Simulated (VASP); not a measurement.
# LuSbTe3 (R3m) in VASP: single point with r2SCAN

Aim: the single point of LuSbTe3 with r2SCAN.

All numbers are computed with VASP 6.6.1; they aren't measurements. Logs are shortened: lines on timing, memory, paths and dates and some standing lists are left out, and cuts for length are marked.

### 1 The cell of the first run

It takes space group R3m (No. 160, trigonal). The conventional cell has a = 4.189 Å, b = 4.189 Å, c = 29.983 Å, α = 90.00°, β = 90.00°, γ = 120.00°. Lu (site symmetry 3m) has 6 Te at 2.91 to 3.03 Å within 3.8 Å. Sb (site symmetry 3m) has 6 Te at 2.93 to 3.22 Å within 3.9 Å. Te (site symmetry 3m) has 3 Lu at 3.03 Å and 3 Sb at 3.22 Å within 4.0 Å. Te (site symmetry 3m) has 3 Sb at 2.93 Å and 3 Te at 3.68 Å within 3.9 Å. Te (site symmetry 3m) has 3 Lu at 2.91 Å and 3 Te at 3.68 Å within 3.8 Å.

### 2 Single point, r2SCAN

Contents of POSCAR:

```
LuSbTe3
1.0
    4.1890019030      0.0000000000      0.0000000000
    2.0945009520      3.6277820640      0.0000000000
    2.0945009520     -1.2092606880      9.9944591490
Lu Sb Te
1 1 3
Direct
    0.2028822838      0.3985588581      0.1956765743
    0.8000725318      0.5999637341      0.7998912023
    0.9914638588      0.0042680706      0.0128042118
    0.5768938030      0.2115530985      0.6346592955
    0.4286895224      0.7856552388      0.3569657164
```

Contents of INCAR.step1:

```
SYSTEM = LuSbTe3
PREC = Accurate ; ENCUT = 520
ISMEAR = 0 ; SIGMA = 0.01
LREAL = .False. ; LASPH = .True.
NELM = 100 ; NBANDS = 32
GGA = PE ; ALGO = Normal
EDIFF = 1E-4 ; LWAVE = .True.
LCHARG = .False.
```

Contents of INCAR.step2:

```
SYSTEM = LuSbTe3
PREC = Accurate ; ENCUT = 520
EDIFF = 1E-7 ; ISMEAR = 0
SIGMA = 0.01 ; LREAL = .False.
LASPH = .True. ; NELM = 100
ALGO = Normal ; ISIF = 2
LWAVE = .False. ; LCHARG = .True.
METAGGA = R2SCAN ; LMIXTAU = .True.
LELF = .True. ; LVHAR = .True.
NBANDS = 32 ; ISTART = 1
```

Contents of KPOINTS:

```
Automatic mesh
0
Gamma
  6 6 6
  0 0 0
```

Potentials or basis: VASP PAW PBE potentials, release 64 (Lu, Sb, Te).

Run with:

```sh
cat potpaw_PBE.64/Lu/POTCAR potpaw_PBE.64/Sb/POTCAR potpaw_PBE.64/Te/POTCAR > POTCAR
cp INCAR.step1 INCAR
mpirun -np 1 vasp_std > vasp.out
cp INCAR.step2 INCAR
mpirun -np 1 vasp_std > vasp.out
```

OUTCAR:

```text
SYSTEM = LuSbTe3
   PREC = Accurate
   ENCUT = 520
   EDIFF = 1E-7
   ISMEAR = 0
   LREAL = .False.
   LASPH = .True.
   NELM = 100
   ISIF = 2
   METAGGA = R2SCAN
   ISTART = 1

 ion  position               nearest neighbor table
   1  0.203  0.399  0.196-   5 2.91   5 2.91   5 2.91   3 3.03   3 3.03   3 3.03
   2  0.800  0.600  0.800-   4 2.93   4 2.93   4 2.93   3 3.22   3 3.22   3 3.22
   3  0.991  0.004  0.013-   1 3.03   1 3.03   1 3.03   2 3.22   2 3.22   2 3.22
   4  0.577  0.212  0.635-   2 2.93   2 2.93   2 2.93   5 3.68   5 3.68   5 3.68
   5  0.429  0.786  0.357-   1 2.91   1 2.91   1 2.91   4 3.68   4 3.68   4 3.68

  LATTYP: Found a trigonal (rhomboedric) cell.
 ALAT       =    10.2829207586
 COS(alpha) =     0.9170229212

  Lattice vectors:

 A1 = (   0.0000000010,   2.4185213760,   9.9944591490)
 A2 = (  -2.0945009510,  -1.2092606880,   9.9944591490)
 A3 = (   2.0945009520,  -1.2092606880,   9.9944591490)

Analysis of symmetry for initial positions (statically):
=====================================================================
 Subroutine PRICEL returns:
 Original cell was already a primitive cell.

 Routine SETGRP: Setting up the symmetry group for a
 trigonal (rhombohedral) supercell.

 Subroutine GETGRP returns: Found  6 space group operations
 (whereof  6 operations were pure point group operations)
 out of a pool of 12 trial point group operations.

The static configuration has the point symmetry C_3v.

Analysis of symmetry for dynamics (positions and initial velocities):
=====================================================================
 Subroutine PRICEL returns:
 Original cell was already a primitive cell.

 Routine SETGRP: Setting up the symmetry group for a
 trigonal (rhombohedral) supercell.

 Subroutine GETGRP returns: Found  6 space group operations
 (whereof  6 operations were pure point group operations)
 out of a pool of 12 trial point group operations.

The dynamic configuration has the point symmetry C_3v.

 Subroutine INISYM returns: Found  6 space group operations
 (whereof  6 operations are pure point group operations),
 and found     1 'primitive' translations

----------------------------------------------------------------------------------------

                                     Primitive cell

  volume of cell :     151.8837

  direct lattice vectors                    reciprocal lattice vectors
     4.189001903  0.000000000  0.000000000     0.238720350 -0.137825258 -0.066703626
[... 95 lines left out ...]
   NSW    =      0    number of steps for IOM
   IBRION =     -1    ionic relax: 0-MD 1-quasi-New 2-CG
   NFREE  =      0    steps in history (QN), initial steepest desc. (CG)
   ISIF   =      2    stress and relaxation
   ISYM   =      2    0-nonsym 1-usesym 2-fastsym
   POTIM  = 0.5000    time-step for ionic-motion
   TEBEG  =    0.0;   TEEND  =   0.0 temperature during run
   PSTRESS=    0.0 pullay stress
   NELECT =      48.0000    total number of electrons
   NUPDOWN=      -1.0000    fix difference up-down
   EMIN   =  10.00;   EMAX   =-10.00  energy-range for DOS
   EFERMI =   0.00;   METHOD = LEGACY
   ISMEAR =     0;   SIGMA  =   0.01  broadening in eV -4-tet -1-fermi 0-gaus
   EFERMI_NEDOS =   21; number of points for ismear=-14 and -15
   IALGO  =     38    algorithm
   IMIX   =      4    mixing-type and parameters
     AMIX     =   0.40;   BMIX     =  1.00
     AMIX_MAG =   1.60;   BMIX_MAG =  1.00
  volume/ion in A,a.u.               =      30.38       204.99
  Fermi-wavevector in a.u.,A,eV,Ry     =   1.115111  2.107255 16.918481  1.243473
  Thomas-Fermi vector in A             =   2.251713
   LORBIT       =      0    0 simple, 1 ext, 2 COOP (PROOUT), +10 PAW based schemes
   METAGGA = R2SCAN    functional components
   LHFCALC =     F    Hartree Fock is set to
   AEXX    =    0.0000 exact exchange contribution
   IVDW    =     0    specifies the selected vdW correction
   LEPSILON=     F    determine dielectric tensor
   LRPA    =     F    only Hartree local field effects (RPA)
 non-spin polarized calculation
 Gauss-broadening in eV      SIGMA  =   0.01
  energy-cutoff  :      520.00
  volume of cell :      151.88
 maximum number of plane-waves:      4112
   NGX = 15   NGY = 15   NGZ = 39

 number of electron      48.0000010 magnetization

 Free energy of the ion-electron system (eV)
  ---------------------------------------------------
  ext. energy  EPLUGINS =         0.00000000
  ---------------------------------------------------
  free energy    TOTEN  =      -143.95961160 eV

  energy without entropy =     -143.95961160  energy(sigma->0) =     -143.95961160

 E-fermi :   6.2279     XC(G=0): -10.1524

 val. band max:        6.0920142739   @ k =   0.0000   0.0000   0.5000
 cond. band min:       6.6991117513   @ k =   0.5000  -0.0000  -0.0000
 fundamental gap:      0.6070974774
 Fermi energy:         6.2278737196

 k-point     1 :       0.0000    0.0000    0.0000
  band No.  band energies     occupation
      1     -52.1936      2.00000
      2     -22.2407      2.00000
      3     -22.2021      2.00000
      4     -22.2020      2.00000
      5      -8.0040      2.00000
      6      -6.3044      2.00000
[... 829 lines left out ...]
     31      11.5443      0.00000
     32      11.9265      0.00000

 [... further k-points ...]

------------------------ aborting loop because EDIFF is reached ----------------------------------------

  FORCE on cell =-STRESS in cart. coord.  units (eV):
  Direction    XX          YY          ZZ          XY          YZ          ZX
  --------------------------------------------------------------------------------------
  -------------------------------------------------------------------------------------
  Total        3.8496167      3.8496167      3.9996008      0.0000000     -0.0000000      0.0000000
  in kB       40.6085078     40.6085078     42.1906472      0.0000000     -0.0000000      0.0000000
  external PRESSURE =      41.1358876 kB  Pullay stress =       0.0000000 kB

 VOLUME and BASIS-vectors are now :
 -----------------------------------------------------------------------------
  energy-cutoff  :      520.00
  volume of cell :      151.88
      direct lattice vectors                 reciprocal lattice vectors
     4.189001903  0.000000000  0.000000000     0.238720350 -0.137825258 -0.066703626
     2.094500952  3.627782064  0.000000000     0.000000000  0.275650517  0.033351813
     2.094500952 -1.209260688  9.994459149     0.000000000  0.000000000  0.100055439

 POSITION                                       TOTAL-FORCE (eV/Angst)
 -----------------------------------------------------------------------------------
      2.09450      1.20926      1.95568        -0.000000      0.000000     -0.043671
      6.28350      1.20926      7.99448         0.000000     -0.000000      0.023187
      4.18900     -0.00000      0.12797        -0.000000      0.000000     -0.140112
      4.18900     -0.00000      6.34308        -0.000000      0.000000     -0.022805
      4.18900      2.41852      3.56768         0.000000     -0.000000      0.183400
 -----------------------------------------------------------------------------------
    total drift:                               -0.000029      0.000016     -0.014948

  FREE ENERGIE OF THE ION-ELECTRON SYSTEM (eV)
  ---------------------------------------------------
  free  energy   TOTEN  =      -143.9596115960 eV

  energy  without entropy=     -143.9596115960  energy(sigma->0) =     -143.95961160
```

OUTCAR.step1:

```text
SYSTEM = LuSbTe3
   PREC = Accurate
   ENCUT = 520
   ISMEAR = 0
   LREAL = .False.
   LASPH = .True.
   NELM = 100
[... 1072 lines left out ...]
      4.18900     -0.00000      0.12797        -0.000000      0.000000     -0.183233
      4.18900     -0.00000      6.34308        -0.000000      0.000000     -0.235100
      4.18900      2.41852      3.56768         0.000000     -0.000000      0.350479
 -----------------------------------------------------------------------------------
    total drift:                               -0.000045      0.000026      0.000478

  FREE ENERGIE OF THE ION-ELECTRON SYSTEM (eV)
  ---------------------------------------------------
  free  energy   TOTEN  =       -21.3879272779 eV

  energy  without entropy=      -21.3879272779  energy(sigma->0) =      -21.38792728
```

OSZICAR.step1:

```text
N       E                     dE             d eps       ncg     rms          rms(c)
DAV:   1     0.307303372475E+03    0.30730E+03   -0.18344E+04  2968   0.338E+03
DAV:   2     0.172693132633E+02   -0.29003E+03   -0.27475E+03  2568   0.610E+02
DAV:   3    -0.187812720014E+02   -0.36051E+02   -0.34842E+02  2856   0.111E+02
DAV:   4    -0.218578107923E+02   -0.30765E+01   -0.30554E+01  3352   0.298E+01
DAV:   5    -0.219602356530E+02   -0.10242E+00   -0.10236E+00  3048   0.421E+00    0.958E+00
DAV:   6    -0.214418064207E+02    0.51843E+00   -0.61782E-01  3384   0.104E+01    0.577E+00
DAV:   7    -0.213913895473E+02    0.50417E-01   -0.75007E-01  2680   0.467E+00    0.154E+00
DAV:   8    -0.213877832837E+02    0.36063E-02   -0.15577E-01  2368   0.222E+00    0.142E+00
DAV:   9    -0.213883167888E+02   -0.53351E-03   -0.10572E-02  2648   0.580E-01    0.911E-01
DAV:  10    -0.213878756232E+02    0.44117E-03   -0.27316E-03  2696   0.302E-01    0.222E-01
DAV:  11    -0.213879272779E+02   -0.51655E-04   -0.55678E-04  2552   0.122E-01
   1 F= -.21387927E+02 E0= -.21387927E+02  d E =-.181012E-42
```

It took 5.9 min on 1 thread of Intel Xeon 6975P-C (Granite Rapids), shared host; peak memory 0.41 GiB.

Results:

- Free energy: -143.9596 eV
- Pressure: 4.1 GPa
- Largest force: 0.183 eV/Å
- Band gap on the k mesh: 0.61 eV (least direct gap 0.77 eV)

Forces on the atoms (eV/Å):
```
Lu   0.000  0.000 -0.044
Sb   0.000  0.000  0.023
Te   0.000  0.000 -0.140
Te   0.000  0.000 -0.023
Te   0.000  0.000  0.183
```

Stress tensor (GPa, compression positive):
```
4.06 0.00 0.00
0.00 4.06 0.00
0.00 0.00 4.22
```

Levels at points of the mesh, in eV from the valence-band top:
| k point | band 22 | band 23 | band 24 | band 25 | band 26 | band 27 |
| --- | --- | --- | --- | --- | --- | --- |
| (0.00, 0.00, 0.00) | -0.90 | -0.88 | -0.88 | 1.02 | 1.02 | 1.15 |
| (0.50, 0.00, 0.00) | -2.38 | -1.49 | -1.09 | 0.61 | 1.43 | 1.59 |
| (0.00, 0.50, 0.00) | -2.25 | -1.92 | -1.80 | 0.97 | 1.38 | 1.82 |
| (0.00, 0.00, 0.50) | -0.66 | -0.66 | 0.00 | 0.77 | 0.77 | 0.89 |

Caveat: the cell stands under pressure; semilocal functionals underestimate gaps, and a narrow one can read as zero; the PAW data sets were made with another functional, which shifts forces and pressure a little; spin-orbit coupling is left out, which moves the levels of the heavy elements. A k mesh can miss the band edges.
